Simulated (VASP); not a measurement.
OSZICAR of a VASP run on Ni:

**OSZICAR**
```
       N       E                     dE             d eps       ncg     rms          rms(c)
DAV:   1     0.394551511446E+03    0.39455E+03   -0.23605E+04  3200   0.149E+03
DAV:   2    -0.742703249283E+01   -0.40198E+03   -0.38792E+03  3198   0.344E+02
DAV:   3    -0.362237570195E+02   -0.28797E+02   -0.26944E+02  3516   0.130E+02
DAV:   4    -0.367727521576E+02   -0.54900E+00   -0.54472E+00  3424   0.194E+01
DAV:   5    -0.367859311169E+02   -0.13179E-01   -0.13178E-01  4842   0.192E+00    0.231E+01
DAV:   6    -0.391796986674E+02   -0.23938E+01   -0.88821E+01  3438   0.137E+02    0.358E+01
DAV:   7    -0.408044167877E+02   -0.16247E+01   -0.72102E+01  3638   0.163E+02    0.326E+01
DAV:   8    -0.347965453001E+02    0.60079E+01   -0.22432E+01  4676   0.748E+01    0.294E+01
DAV:   9    -0.311689759116E+02    0.36276E+01   -0.11832E+01  4384   0.556E+01    0.117E+01
DAV:  10    -0.318221666172E+02   -0.65319E+00   -0.12030E+01  3860   0.409E+01    0.183E+01
DAV:  11    -0.309524245385E+02    0.86974E+00   -0.41470E+00  3724   0.318E+01    0.395E+00
DAV:  12    -0.309415114645E+02    0.10913E-01   -0.61287E-01  3724   0.121E+01    0.297E+00
DAV:  13    -0.309899199268E+02   -0.48408E-01   -0.17347E-01  3476   0.474E+00    0.385E+00
DAV:  14    -0.309199969930E+02    0.69923E-01   -0.70316E-02  3428   0.575E+00    0.212E+00
DAV:  15    -0.309214613767E+02   -0.14644E-02   -0.44727E-02  5198   0.335E+00    0.791E-01
DAV:  16    -0.309421813893E+02   -0.20720E-01   -0.84562E-03  3724   0.959E-01    0.646E-01
DAV:  17    -0.309781352950E+02   -0.35954E-01   -0.92020E-03  3354   0.124E+00    0.559E-01
DAV:  18    -0.310098530017E+02   -0.31718E-01   -0.54155E-03  3262   0.539E-01    0.569E-01
DAV:  19    -0.310578835106E+02   -0.48031E-01   -0.17786E-02  4256   0.153E+00    0.634E-01
DAV:  20    -0.310629118923E+02   -0.50284E-02   -0.22344E-03  3558   0.342E-01    0.824E-01
DAV:  21    -0.310723767883E+02   -0.94649E-02   -0.13974E-03  3264   0.533E-01    0.648E-01
DAV:  22    -0.310843403795E+02   -0.11964E-01   -0.82633E-03  3572   0.912E-01    0.154E-01
DAV:  23    -0.310891577819E+02   -0.48174E-02   -0.14294E-03  3414   0.310E-01    0.179E-01
DAV:  24    -0.310942822091E+02   -0.51244E-02   -0.47199E-04  3414   0.200E-01    0.106E-01
DAV:  25    -0.311002570040E+02   -0.59748E-02   -0.55182E-04  3730   0.269E-01    0.702E-02
DAV:  26    -0.311037586566E+02   -0.35017E-02   -0.14863E-04  3248   0.109E-01    0.616E-02
DAV:  27    -0.311057019166E+02   -0.19433E-02   -0.37255E-05  2516   0.757E-02    0.387E-02
DAV:  28    -0.311076223109E+02   -0.19204E-02   -0.80993E-05  2762   0.485E-02    0.419E-02
DAV:  29    -0.311088253116E+02   -0.12030E-02   -0.40069E-05  2430   0.663E-02    0.150E-02
DAV:  30    -0.311096237074E+02   -0.79840E-03   -0.34707E-05  2436   0.310E-02    0.130E-02
DAV:  31    -0.311100039792E+02   -0.38027E-03   -0.15209E-05  2214   0.316E-02    0.472E-03
DAV:  32    -0.311102335159E+02   -0.22954E-03   -0.88314E-06  2094   0.123E-02    0.499E-03
DAV:  33    -0.311103654009E+02   -0.13188E-03   -0.38840E-06  2020   0.171E-02    0.349E-03
DAV:  34    -0.311104387076E+02   -0.73307E-04   -0.12248E-06  1886   0.910E-03    0.276E-03
DAV:  35    -0.311104835044E+02   -0.44797E-04   -0.50973E-07  1870   0.386E-03    0.240E-03
DAV:  36    -0.311104964072E+02   -0.12903E-04   -0.20655E-07  1842   0.394E-03    0.154E-03
DAV:  37    -0.311105001603E+02   -0.37531E-05   -0.19236E-07  1806   0.485E-03
   1 F= -.31110500E+02 E0= -.31112350E+02  d E =-.311105E+02  mag=     3.9176
       N       E                     dE             d eps       ncg     rms          rms(c)
DAV:   1    -0.311201828998E+02   -0.96865E-02   -0.50707E+00  3192   0.115E+01    0.550E-01
DAV:   2    -0.311364725662E+02   -0.16290E-01   -0.10219E-01  4126   0.450E+00    0.197E+00
DAV:   3    -0.311318633527E+02    0.46092E-02   -0.12388E-01  3608   0.556E+00    0.151E+00
DAV:   4    -0.311314422330E+02    0.42112E-03   -0.44177E-02  3664   0.386E+00    0.113E+00
DAV:   5    -0.311272724046E+02    0.41698E-02   -0.12271E-02  3628   0.259E+00    0.186E-01
DAV:   6    -0.311272306387E+02    0.41766E-04   -0.11501E-03  3350   0.320E-01    0.133E-01
DAV:   7    -0.311272357412E+02   -0.51025E-05   -0.92472E-04  3896   0.621E-01    0.191E-01
DAV:   8    -0.311271631047E+02    0.72637E-04   -0.25963E-04  3634   0.357E-01    0.782E-02
DAV:   9    -0.311271824080E+02   -0.19303E-04   -0.65337E-05  2244   0.122E-01    0.727E-03
DAV:  10    -0.311272125056E+02   -0.30098E-04   -0.11141E-05  1922   0.254E-02    0.475E-03
DAV:  11    -0.311272382835E+02   -0.25778E-04   -0.23213E-06  1860   0.190E-02    0.675E-03
DAV:  12    -0.311272549828E+02   -0.16699E-04   -0.67435E-07  1788   0.110E-02    0.384E-03
DAV:  13    -0.311272828834E+02   -0.27901E-04   -0.40554E-07  1818   0.655E-03    0.127E-03
DAV:  14    -0.311272978570E+02   -0.14974E-04   -0.24292E-07  1806   0.524E-03    0.149E-03
DAV:  15    -0.311273156054E+02   -0.17748E-04   -0.14793E-07  1854   0.348E-03    0.987E-04
DAV:  16    -0.311273426929E+02   -0.27088E-04   -0.29707E-07  1898   0.365E-03    0.118E-03
DAV:  17    -0.311273591518E+02   -0.16459E-04   -0.36734E-07  1906   0.320E-03    0.597E-04
DAV:  18    -0.311273628999E+02   -0.37481E-05   -0.14015E-07  1842   0.193E-03
   2 F= -.31127363E+02 E0= -.31128894E+02  d E =-.168627E-01  mag=     3.9185
       N       E                     dE             d eps       ncg     rms          rms(c)
DAV:   1    -0.311275254623E+02   -0.16631E-03   -0.23301E+00  3192   0.780E+00    0.378E-01
DAV:   2    -0.311366223780E+02   -0.90969E-02   -0.54314E-02  4188   0.338E+00    0.157E+00
DAV:   3    -0.311322498378E+02    0.43725E-02   -0.61165E-02  3652   0.391E+00    0.912E-01
DAV:   4    -0.311329119290E+02   -0.66209E-03   -0.18981E-02  3722   0.265E+00    0.797E-01
DAV:   5    -0.311307980139E+02    0.21139E-02   -0.59649E-03  3630   0.182E+00    0.123E-01
DAV:   6    -0.311307654979E+02    0.32516E-04   -0.56656E-04  3630   0.219E-01    0.997E-02
DAV:   7    -0.311307566068E+02    0.88911E-05   -0.45985E-04  3570   0.457E-01    0.118E-01
DAV:   8    -0.311307384912E+02    0.18116E-04   -0.95895E-05  3272   0.224E-01    0.480E-02
DAV:   9    -0.311307528165E+02   -0.14325E-04   -0.22713E-05  1928   0.747E-02    0.598E-03
DAV:  10    -0.311307713791E+02   -0.18563E-04   -0.48936E-06  1880   0.168E-02    0.401E-03
DAV:  11    -0.311307868228E+02   -0.15444E-04   -0.13805E-06  1866   0.157E-02    0.535E-03
DAV:  12    -0.311307958007E+02   -0.89779E-05   -0.42954E-07  1812   0.956E-03
   3 F= -.31130796E+02 E0= -.31132080E+02  d E =-.202956E-01  mag=     3.9189
       N       E                     dE             d eps       ncg     rms          rms(c)
DAV:   1    -0.311312584121E+02   -0.47159E-03   -0.34254E-01  3192   0.298E+00    0.155E-01
DAV:   2    -0.311330309509E+02   -0.17725E-02   -0.86056E-03  4012   0.187E+00    0.662E-01
DAV:   3    -0.311316649776E+02    0.13660E-02   -0.57338E-03  3518   0.174E+00    0.173E-01
DAV:   4    -0.311324724491E+02   -0.80747E-03   -0.51726E-03  4710   0.104E+00    0.568E-01
DAV:   5    -0.311316484979E+02    0.82395E-03   -0.31848E-03  3968   0.859E-01    0.447E-02
DAV:   6    -0.311316872508E+02   -0.38753E-04   -0.94764E-05  3338   0.893E-02    0.312E-02
DAV:   7    -0.311316921395E+02   -0.48888E-05   -0.75014E-05  2888   0.157E-01
   4 F= -.31131692E+02 E0= -.31132950E+02  d E =-.896339E-03  mag=     3.9191
```

Problem. Which electronic solver shows in the log?

Solution. It is blocked Davidson (ALGO = Normal, or the opening steps of other solvers). The INCAR had ALGO = Normal.

Problem. How was spin treated?

Solution. Collinear spin (ISPIN = 2): the summary line carries one mag value, 3.92 μB in the cell.

Problem. Can the final energy be trusted as converged?

Solution. Self-consistency was reached. It stopped with EDIFF = 1E-5, NELM = 100, NSW = 50 and EDIFFG = -0.03 after 4 ionic steps (PBE GGA, plane waves, VASP's PBE PAW potentials (set 64)).

The cell is a thin slab with vacuum, built from Ni (fcc): (100) face.
